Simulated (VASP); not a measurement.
# ThP (F-43m) in VASP: notebook

Runs on ThP. Level: PBE. Tasks: single point.

Program: VASP 6.6.1. These are calculated values, not measurements. Logs are shortened: lines on timing, memory, paths and dates and some standing lists are left out, and cuts for length are marked.

### 1 The cell of the first run

The structure is cubic, space group F-43m (No. 216). The conventional cell has a = 6.641 Å, b = 6.641 Å, c = 6.641 Å, α = 90.00°, β = 90.00°, γ = 90.00°. Th (site symmetry -43m) has 4 P at 2.88 Å within 3.8 Å. P (site symmetry -43m) has 4 Th at 2.88 Å within 3.8 Å.

### 2 Single point, PBE

The input, INCAR:

```
SYSTEM = ThP
PREC = Accurate ; ENCUT = 520
EDIFF = 1E-6 ; ISMEAR = 0
SIGMA = 0.05 ; LREAL = .FALSE.
LASPH = .TRUE. ; NELM = 100
ALGO = Normal ; ISIF = 2
LWAVE = .FALSE. ; LCHARG = .FALSE.
GGA = PE ; NBANDS = 16
```

The input, KPOINTS:

```
regular mesh
0
G
  10 10 10
  0 0 0
```

The input, POSCAR:

```
ThP
1.0
    0.0000000000      3.3205706185      3.3205706185
    3.3205706185      0.0000000000      3.3205706185
    3.3205706185      3.3205706185      0.0000000000
Th P
1 1
Direct
    0.0000000000      0.0000000000      0.0000000000
    0.2500000000      0.2500000000      0.2500000000
```

Potentials or basis: VASP PAW PBE potentials, release 64 (Th, P).

The run is started by

```bash
> cat potpaw_PBE.64/Th/POTCAR potpaw_PBE.64/P/POTCAR > POTCAR
> mpirun -np 1 vasp_std > vasp.out
```

OUTCAR:

```text
SYSTEM = ThP
   PREC = Accurate
   ENCUT = 520
   EDIFF = 1E-6
   ISMEAR = 0
   LREAL = .FALSE.
   LASPH = .TRUE.
   NELM = 100
   ISIF = 2
   GGA = PE

 ion  position               nearest neighbor table
   1  0.000  0.000  0.000-   2 2.88   2 2.88   2 2.88   2 2.88
   2  0.250  0.250  0.250-   1 2.88   1 2.88   1 2.88   1 2.88

  LATTYP: Found a face centered cubic cell.
 ALAT       =     6.6411412370

  Lattice vectors:

 A1 = (   0.0000000000,   3.3205706185,   3.3205706185)
 A2 = (   3.3205706185,   0.0000000000,   3.3205706185)
 A3 = (   3.3205706185,   3.3205706185,   0.0000000000)

Analysis of symmetry for initial positions (statically):
=====================================================================
 Subroutine PRICEL returns:
 Original cell was already a primitive cell.

 Routine SETGRP: Setting up the symmetry group for a
 face centered cubic supercell.

 Subroutine GETGRP returns: Found 24 space group operations
 (whereof 24 operations were pure point group operations)
 out of a pool of 48 trial point group operations.

The static configuration has the point symmetry T_d .

Analysis of symmetry for dynamics (positions and initial velocities):
=====================================================================
 Subroutine PRICEL returns:
 Original cell was already a primitive cell.

 Routine SETGRP: Setting up the symmetry group for a
 face centered cubic supercell.

 Subroutine GETGRP returns: Found 24 space group operations
 (whereof 24 operations were pure point group operations)
 out of a pool of 48 trial point group operations.

The dynamic configuration has the point symmetry T_d .

 Subroutine INISYM returns: Found 24 space group operations
 (whereof 24 operations are pure point group operations),
 and found     1 'primitive' translations

----------------------------------------------------------------------------------------

                                     Primitive cell

  volume of cell :      73.2265

  direct lattice vectors                    reciprocal lattice vectors
     0.000000000  3.320570619  3.320570619    -0.150576530  0.150576530  0.150576530
     3.320570619  0.000000000  3.320570619     0.150576530 -0.150576530  0.150576530
     3.320570619  3.320570619  0.000000000     0.150576530  0.150576530 -0.150576530
[... 74 lines left out ...]
 SYSTEM =  ThP
   PREC   = accura    normal or accurate (medium, high low for compatibility)
   ISTART =      0    job   : 0-new  1-cont  2-samecut
   ICHARG =      2    charge: 1-file 2-atom 10-const
   ISPIN  =      1    spin polarized calculation?
   LNONCOLLINEAR =      F non collinear calculations
   LSORBIT =      F    spin-orbit coupling
   LASPH  =      T    aspherical Exc in radial PAW
   ENCUT  =  520.0 eV  38.22 Ry    6.18 a.u.   8.73  8.73  8.73*2*pi/ulx,y,z
   NELM   =    100;   NELMIN=  2; NELMDL= -5     # of ELM steps
   EDIFF  = 0.1E-05   stopping-criterion for ELM
   LREAL  =      F    real-space projection
   EDIFFG = 0.1E-04   stopping-criterion for IOM
   NSW    =      0    number of steps for IOM
   IBRION =     -1    ionic relax: 0-MD 1-quasi-New 2-CG
   NFREE  =      0    steps in history (QN), initial steepest desc. (CG)
   ISIF   =      2    stress and relaxation
   ISYM   =      2    0-nonsym 1-usesym 2-fastsym
   POTIM  = 0.5000    time-step for ionic-motion
   TEBEG  =    0.0;   TEEND  =   0.0 temperature during run
   PSTRESS=    0.0 pullay stress
   NELECT =      17.0000    total number of electrons
   NUPDOWN=      -1.0000    fix difference up-down
   EMIN   =  10.00;   EMAX   =-10.00  energy-range for DOS
   EFERMI =   0.00;   METHOD = LEGACY
   ISMEAR =     0;   SIGMA  =   0.05  broadening in eV -4-tet -1-fermi 0-gaus
   EFERMI_NEDOS =   21; number of points for ismear=-14 and -15
   IALGO  =     38    algorithm
   IMIX   =      4    mixing-type and parameters
     AMIX     =   0.40;   BMIX     =  1.00
     AMIX_MAG =   1.60;   BMIX_MAG =  1.00
  volume/ion in A,a.u.               =      36.61       247.08
  Fermi-wavevector in a.u.,A,eV,Ry     =   1.006163  1.901373 13.774053  1.012364
  Thomas-Fermi vector in A             =   2.138888
   LORBIT       =      0    0 simple, 1 ext, 2 COOP (PROOUT), +10 PAW based schemes
   GGA     = PE    functional components
   LHFCALC =     F    Hartree Fock is set to
   AEXX    =    0.0000 exact exchange contribution
   IVDW    =     0    specifies the selected vdW correction
   LEPSILON=     F    determine dielectric tensor
   LRPA    =     F    only Hartree local field effects (RPA)
 non-spin polarized calculation
 Gauss-broadening in eV      SIGMA  =   0.05
  energy-cutoff  :      520.00
  volume of cell :       73.23
 maximum number of plane-waves:      1989
   NGX = 17   NGY = 17   NGZ = 17

 number of electron      17.0000000 magnetization

 Free energy of the ion-electron system (eV)
  ---------------------------------------------------
  ext. energy  EPLUGINS =         0.00000000
  ---------------------------------------------------
  free energy    TOTEN  =       -14.21954613 eV

  energy without entropy =      -14.21692047  energy(sigma->0) =      -14.21823330

 E-fermi :   4.4235     XC(G=0):  -8.7449

 val. band max:        4.4135442701   @ k =   0.3000   0.2000   0.0000
 cond. band min:       4.4732915496   @ k =   0.4000   0.2000   0.0000
 fundamental gap:      0.0597472795
 Fermi energy:         4.4235336995

 k-point     1 :       0.0000    0.0000    0.0000
  band No.  band energies     occupation
      1     -36.1905      2.00000
      2     -13.9439      2.00000
      3     -13.9439      2.00000
      4     -13.9439      2.00000
      5      -5.9676      2.00000
      6       1.2538      2.00000
[... 433 lines left out ...]
      3     -14.0224      2.00000
      4     -14.0142      2.00000
      5      -5.2061      2.00000
      6       0.5798      2.00000
[... 8 lines left out ...]
     15       6.0594      0.00000
     16       6.0821      0.00000

 [... further k-points ...]
[... 5 lines left out ...]
  --------------------------------------------------------------------------------------
  -------------------------------------------------------------------------------------
  Total       -2.4193591     -2.4193591     -2.4193591      0.0000000      0.0000000     -0.0000000
  in kB      -52.9349811    -52.9349811    -52.9349811      0.0000000      0.0000000     -0.0000000
  external PRESSURE =     -52.9349811 kB  Pullay stress =       0.0000000 kB

 VOLUME and BASIS-vectors are now :
 -----------------------------------------------------------------------------
  energy-cutoff  :      520.00
  volume of cell :       73.23
      direct lattice vectors                 reciprocal lattice vectors
     0.000000000  3.320570619  3.320570619    -0.150576530  0.150576530  0.150576530
     3.320570619  0.000000000  3.320570619     0.150576530 -0.150576530  0.150576530
     3.320570619  3.320570619  0.000000000     0.150576530  0.150576530 -0.150576530

 POSITION                                       TOTAL-FORCE (eV/Angst)
 -----------------------------------------------------------------------------------
      0.00000      0.00000      0.00000         0.000000     -0.000000     -0.000000
      1.66029      1.66029      1.66029        -0.000000      0.000000      0.000000
 -----------------------------------------------------------------------------------
    total drift:                                0.000000      0.000000      0.000000

  FREE ENERGIE OF THE ION-ELECTRON SYSTEM (eV)
  ---------------------------------------------------
  free  energy   TOTEN  =       -14.2195461315 eV

  energy  without entropy=      -14.2169204699  energy(sigma->0) =      -14.21823330
```

OSZICAR:

```text
N       E                     dE             d eps       ncg     rms          rms(c)
DAV:   1     0.130451841154E+03    0.13045E+03   -0.65429E+03  1504   0.911E+02
DAV:   2    -0.120731156371E+01   -0.13166E+03   -0.12635E+03  1784   0.193E+02
DAV:   3    -0.155284914580E+02   -0.14321E+02   -0.14030E+02  2272   0.716E+01
DAV:   4    -0.162395135108E+02   -0.71102E+00   -0.70985E+00  2560   0.155E+01
DAV:   5    -0.162462942913E+02   -0.67808E-02   -0.67736E-02  2288   0.116E+00    0.256E+01
DAV:   6    -0.142601910199E+02    0.19861E+01   -0.65863E+00  2064   0.108E+01    0.199E+01
DAV:   7    -0.142604891800E+02   -0.29816E-03   -0.26194E+00  2560   0.799E+00    0.106E+01
DAV:   8    -0.142487179699E+02    0.11771E-01   -0.93508E-01  2344   0.442E+00    0.111E+00
DAV:   9    -0.142197004908E+02    0.29017E-01   -0.22757E-01  2288   0.221E+00    0.254E-01
DAV:  10    -0.142194804682E+02    0.22002E-03   -0.54330E-03  2184   0.482E-01    0.377E-01
DAV:  11    -0.142195429561E+02   -0.62488E-04   -0.54251E-04  2416   0.129E-01    0.890E-02
DAV:  12    -0.142195403371E+02    0.26190E-05   -0.49863E-05  2224   0.386E-02    0.662E-02
DAV:  13    -0.142195461094E+02   -0.57723E-05   -0.11200E-05  2120   0.162E-02    0.785E-03
DAV:  14    -0.142195461315E+02   -0.22055E-07   -0.56461E-07  1456   0.530E-03
   1 F= -.14219546E+02 E0= -.14218233E+02  d E =-.262566E-02
```

stdout:

```text
POSCAR found type information on POSCAR ThP
 POSCAR found :  2 types and       2 ions
 scaLAPACK will be used
 LDA part: xc-table for (Slater+PW92), standard interpolation
 POSCAR, INCAR and KPOINTS ok, starting setup
 FFT: planning ... GRIDC
 FFT: planning ... GRID_SOFT
 FFT: planning ... GRID
 WAVECAR not read
 entering main loop
```

Wall time 47 s (1 thread of Intel Xeon Platinum 8259CL at 2.50GHz (Skylake/Cascade Lake), shared host); peak memory 0.25 GiB.

Results:

- Free energy: -14.2195 eV
- Pressure: -5.3 GPa
- Band gap on the k mesh: zero (an odd number of electrons rules out a gap without spin polarisation)

Caveat: the cell is stretched beyond the rest volume of this level; spin-orbit coupling is left out, which moves the levels of the heavy elements.

### 3 Single point, PBE (33.56 Å³/atom)

This run uses another cell than the first one, of 33.56 Å³/atom.

The input, INCAR:

```
SYSTEM = ThP
PREC = Accurate
ENCUT = 520
EDIFF = 1E-6
ISMEAR = 0
SIGMA = 0.05
LREAL = .FALSE.
LASPH = .TRUE.
NELM = 100
ALGO = Normal
ISIF = 2
LWAVE = .FALSE.
LCHARG = .FALSE.
GGA = PE
NBANDS = 16
```

KPOINTS is that of step 2.

The input, POSCAR:

```
ThP
1.0
    0.0000000000      3.2256072466      3.2256072466
    3.2256072466      0.0000000000      3.2256072466
    3.2256072466      3.2256072466      0.0000000000
Th P
1 1
Direct
    0.0000000000      0.0000000000      0.0000000000
    0.2500000000      0.2500000000      0.2500000000
```

Potentials or basis: VASP PAW PBE potentials, release 64 (Th, P).

The run is started by

```bash
> cat potpaw_PBE.64/Th/POTCAR potpaw_PBE.64/P/POTCAR > POTCAR
> mpirun -np 1 vasp_std > vasp.out
```

It took 46 s on 1 thread of Intel Xeon Platinum 8259CL at 2.50GHz (Skylake/Cascade Lake), shared host; peak memory 0.24 GiB.

The run converged. Its results:

```yaml
Free_energy: -14.3354 eV
Pressure: -0.4 GPa
Band_gap_on_the_k_mesh: zero (an odd number of electrons rules out a gap without spin polarisation)
```

Levels at points of the mesh, in eV from the Fermi level:
```csv
k point,band 7,band 8,band 9,band 10,band 11,band 12
"(0.00, 0.00, 0.00)",-3.36,-3.36,-0.49,1.38,1.38,1.38
"(0.50, 0.00, 0.00)",-2.88,-2.88,0.58,0.90,1.00,1.00
"(0.50, 0.50, 0.00)",-1.82,-1.82,-0.23,0.74,1.20,1.40
```

Caveat: spin-orbit coupling is left out, which moves the levels of the heavy elements.
